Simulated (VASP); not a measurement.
Output of a VASP run:

File OUTCAR:
```
 ion  position               nearest neighbor table
   1  0.000  0.000  0.000-   2 3.33   2 3.33   2 3.33   2 3.33   2 3.33   2 3.33   2 3.33   2 3.33
  LATTYP: Found a simple cubic cell.
 ALAT       =     3.8407836526
 Subroutine PRICEL returns:
 Original cell was already a primitive cell.
 Subroutine GETGRP returns: Found 48 space group operations
The static configuration has the point symmetry O_h .
The dynamic configuration has the point symmetry O_h .
 Subroutine INISYM returns: Found 48 space group operations
 Subroutine IBZKPT returns following result:
 Found     20 irreducible k-points:

 Following reciprocal coordinates:
            Coordinates               Weight
  0.000000  0.000000  0.000000      1.000000
  0.166667  0.000000  0.000000      6.000000
  0.333333  0.000000  0.000000      6.000000
  0.500000  0.000000  0.000000      3.000000
  0.166667  0.166667  0.000000     12.000000
  0.333333  0.166667  0.000000     24.000000
  0.500000  0.166667  0.000000     12.000000
  0.333333  0.333333  0.000000     12.000000
  0.500000  0.333333  0.000000     12.000000
  0.500000  0.500000  0.000000      3.000000
  0.166667  0.166667  0.166667      8.000000
  0.333333  0.166667  0.166667     24.000000
  0.500000  0.166667  0.166667     12.000000
  0.333333  0.333333  0.166667     24.000000
  0.500000  0.333333  0.166667     24.000000
  0.500000  0.500000  0.166667      6.000000
  0.333333  0.333333  0.333333      8.000000
  0.500000  0.333333  0.333333     12.000000
  0.500000  0.500000  0.333333      6.000000
  0.500000  0.500000  0.500000      1.000000
   k-points           NKPTS =     20   k-points in BZ     NKDIM =     20   number of bands    NBANDS=     14
   number of dos      NEDOS =    301   number of ions     NIONS =      2
   total plane-waves  NPLWV =  21952
   dimension x,y,z NGX =    28 NGY =   28 NGZ =   28
   dimension x,y,z NGXF=    56 NGYF=   56 NGZF=   56
   ions per type =               1   1
   PREC   = accura    normal or accurate (medium, high low for compatibility)
   ISTART =      0    job   : 0-new  1-cont  2-samecut
   ICHARG =      2    charge: 1-file 2-atom 10-const
   ISPIN  =      1    spin polarized calculation?
   LNONCOLLINEAR =      F non collinear calculations
   LSORBIT =      F    spin-orbit coupling
   INIWAV =      1    electr: 0-lowe 1-rand  2-diag
   ENCUT  =  400.0 eV  29.40 Ry    5.42 a.u.   6.26  6.26  6.26*2*pi/ulx,y,z
   NELM   =    100;   NELMIN=  2; NELMDL= -5     # of ELM steps
   EDIFF  = 0.1E-07   stopping-criterion for ELM
   LREAL  =      F    real-space projection
   NLSPLINE    = F    spline interpolate recip. space projectors
   LMAXMIX     =    4 max onsite mixed and CHGCAR
   VOSKOWN=      0    Vosko Wilk Nusair interpolation
   EDIFFG = -.1E-02   stopping-criterion for IOM
   NSW    =     30    number of steps for IOM
   NBLOCK =      1;   KBLOCK =     30    inner block; outer block
   IBRION =      1    ionic relax: 0-MD 1-quasi-New 2-CG
   NFREE  =      0    steps in history (QN), initial steepest desc. (CG)
   ISIF   =      2    stress and relaxation
   ISYM   =      2    0-nonsym 1-usesym 2-fastsym
   TEIN   =    0.0    initial temperature
   TEBEG  =    0.0;   TEEND  =   0.0 temperature during run
   SMASS  =  -3.00    Nose mass-parameter (am)
   PSTRESS=    0.0 pullay stress
   NELECT =      20.0000    total number of electrons
   EFERMI =   0.00;   METHOD = LEGACY
   ISMEAR =     0;   SIGMA  =   0.05  broadening in eV -4-tet -1-fermi 0-gaus
   IALGO  =     38    algorithm
   LDIAG  =      T    sub-space diagonalisation (order eigenvalues)
   IMIX   =      4    mixing-type and parameters
     AMIX     =   0.40;   BMIX     =  1.00
     AMIX_MAG =   1.60;   BMIX_MAG =  1.00
     AMIN     =   0.10
   GGA     = CA    functional components
   VOSKOWN =     0    Vosko Wilk Nusair interpolation
   LHFCALC =     F    Hartree Fock is set to
   LHFONE  =     F    Hartree Fock one center treatment
   AEXX    =    0.0000 exact exchange contribution
...
```

**OSZICAR**
```
       N       E                     dE             d eps       ncg     rms          rms(c)
DAV:   1     0.855755661154E+02    0.85576E+02   -0.86785E+03   592   0.101E+03
DAV:   2    -0.371129381767E+01   -0.89287E+02   -0.87150E+02   704   0.227E+02
DAV:   3    -0.672867794004E+01   -0.30174E+01   -0.30138E+01   614   0.387E+01
DAV:   4    -0.674385258975E+01   -0.15175E-01   -0.15174E-01   674   0.343E+00
DAV:   5    -0.674398832983E+01   -0.13574E-03   -0.13574E-03   620   0.309E-01    0.359E+00
DAV:   6    -0.657534453379E+01    0.16864E+00   -0.30420E-01   616   0.336E+00    0.223E+00
DAV:   7    -0.655716070852E+01    0.18184E-01   -0.84942E-02   584   0.156E+00    0.103E+00
DAV:   8    -0.655547658811E+01    0.16841E-02   -0.10851E-02   590   0.759E-01    0.130E-01
DAV:   9    -0.655529839620E+01    0.17819E-03   -0.75683E-04   650   0.191E-01    0.452E-02
DAV:  10    -0.655531770266E+01   -0.19306E-04   -0.10249E-04   608   0.638E-02    0.134E-02
DAV:  11    -0.655531345389E+01    0.42488E-05   -0.22006E-05   566   0.338E-02    0.531E-03
DAV:  12    -0.655531361924E+01   -0.16534E-06   -0.13033E-06   602   0.808E-03    0.178E-03
DAV:  13    -0.655531360992E+01    0.93162E-08   -0.65953E-08   632   0.202E-03
   1 F= -.65553136E+01 E0= -.65553136E+01  d E =-.655531E+01
```

**OUTCAR**
```
------------------------ aborting loop because EDIFF is reached ----------------------------------------
  FORCE on cell =-STRESS in cart. coord.  units (eV):
  Direction    XX          YY          ZZ          XY          YZ          ZX
  --------------------------------------------------------------------------------------
  Total       -0.0038691     -0.0038691     -0.0038691      0.0000000     -0.0000000      0.0000000
  in kB       -0.1094109     -0.1094109     -0.1094109      0.0000000     -0.0000000      0.0000000
  external PRESSURE =      -0.1094109 kB  Pullay stress =       0.0000000 kB
  volume of cell :       56.66
      direct lattice vectors                 reciprocal lattice vectors
     3.840783653  0.000000000  0.000000000     0.260363533  0.000000000  0.000000000
     0.000000000  3.840783653  0.000000000     0.000000000  0.260363533  0.000000000
     0.000000000  0.000000000  3.840783653     0.000000000  0.000000000  0.260363533
  FREE ENERGIE OF THE ION-ELECTRON SYSTEM (eV)
  ---------------------------------------------------
  free  energy   TOTEN  =        -6.5553136099 eV

  energy  without entropy=       -6.5553136099  energy(sigma->0) =       -6.55531361

 reached required accuracy - stopping structural energy minimisation
```
(Selected blocks of OUTCAR.)

File POSCAR:
```
TlBr
1
    3.8407836526     0.0000000000     0.0000000000
   -0.0000000000     3.8407836526     0.0000000000
   -0.0000000000     0.0000000000     3.8407836526
Tl Br
1 1
Direct
  0.0000000000   0.0000000000   0.0000000000
  0.5000000000   0.5000000000   0.5000000000
```

Task: Reconstruct the remaining input files.

Result: This is not unique; one that fits is the input of the run itself, LDA (Ceperley-Alder, Perdew-Zunger), plane waves, VASP's LDA PAW potentials (set 64).

**INCAR**
```
! general
SYSTEM =TlBr
PREC   =Accurate
ENCUT  =400
LREAL  =.FALSE.
LASPH  =.TRUE.

! electronic loop
EDIFF  =1E-8
NELM   =100
ALGO   =Normal
LMAXMIX=4

! smearing
ISMEAR =0
SIGMA  =0.05

! ions
IBRION =1
NSW    =30
ISIF   =2
EDIFFG =-0.001

! output
LWAVE  =.FALSE.
LCHARG =.FALSE.
```

File KPOINTS:
```
Automatic mesh
0
Gamma
6 6 6
0 0 0
```

POTCAR, in this order: Tl_d Br (LDA.64 set). Program: vasp_std.

The structure comes from a computed database's TlBr entry (Pm-3m); how it stands against other phases isn't given here. It was relaxed first, which changed the volume by -11 %. The start is the result of an earlier pass.
